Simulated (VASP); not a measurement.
# KLi: atomisation energy

KLi, molecule in box, 2 atoms in the cell. HSE06; PAW potentials Li_GW, K_sv_GW (PBE set).

Vacuum between images (Å): 10; Box of the free atom (Å): 12; Starting geometry: molecule relaxed first with PBE.

## Input

INCAR.step1:
```
SYSTEM = KLi
ALGO = All
EDIFF = 1E-6
ENCUT = 380
GGA = PE
HFSCREEN = 0.2
ISEARCH = 1
ISMEAR = 0
ISPIN = 2
ISYM = 0
LASPH = .True.
LCHARG = .False.
LHFCALC = .True.
LMAXMIX = 4
LREAL = .False.
LWAVE = .False.
MAGMOM = 1
NBANDS = 6
NELM = 300
PREC = Accurate
PRECFOCK = Fast
SIGMA = 0.002
```

INCAR.step2, as INCAR.step1 but for:
```
- NBANDS = 6
+ NBANDS = 10
```

INCAR.step3, as INCAR.step2 but for:
```
- ISPIN = 2
- LMAXMIX = 4
- MAGMOM = 1
- NBANDS = 10
- NELM = 300
- SIGMA = 0.002
+ EDIFFG = -0.01
+ IBRION = 2
+ NELM = 120
+ NSW = 40
+ SIGMA = 0.01
```

KPOINTS:
```
Automatic mesh
0
Gamma
  1 1 1
  0 0 0
```

POSCAR.step1:
```
Li
1.0
   12.0000000000      0.0000000000      0.0000000000
    0.0000000000     12.4000000000      0.0000000000
    0.0000000000      0.0000000000     12.8000000000
Li
1
Direct
    0.5000000000      0.5000000000      0.5000000000
```

POSCAR.step2:
```
K
1.0
   12.0000000000      0.0000000000      0.0000000000
    0.0000000000     12.4000000000      0.0000000000
    0.0000000000      0.0000000000     12.8000000000
K
1
Direct
    0.5000000000      0.5000000000      0.5000000000
```

POSCAR.step3:
```
KLi
1.0
   13.4000000000      0.0000000000      0.0000000000
    0.0000000000     13.4000000000      0.0000000000
    0.0000000000      0.0000000000     13.4000000000
Li K
1 1
Direct
    0.5000000892      0.4999999860      0.3731368458
    0.4999999108      0.5000000140      0.6268631542
```

Commands (each step's output is kept before the next begins):
```
cat potpaw_PBE.64/Li_GW/POTCAR > POTCAR
cp INCAR.step1 INCAR
cp POSCAR.step1 POSCAR
mpirun -np 4 vasp_gam > vasp.out
cat potpaw_PBE.64/K_sv_GW/POTCAR > POTCAR
rm WAVECAR CHG
cp INCAR.step2 INCAR
cp POSCAR.step2 POSCAR
mpirun -np 4 vasp_gam > vasp.out
cat potpaw_PBE.64/Li_GW/POTCAR potpaw_PBE.64/K_sv_GW/POTCAR > POTCAR
rm WAVECAR CHG
cp INCAR.step3 INCAR
cp POSCAR.step3 POSCAR
mpirun -np 4 vasp_gam > vasp.out
```

## Result

- Atomisation energy (eV): 0.64
- Shortest bond (Å): 3.400

Free atoms:

| atom | energy (eV) | moment (muB) |
|---|---|---|
| Li | -0.418 | 1.0 |
| K | -2.760 | 1.0 |

VASP 6.6.1 took 327 s on 4 cores (Intel Xeon Platinum 8259CL @ 2.50GHz (Skylake/Cascade Lake)), a shared host.
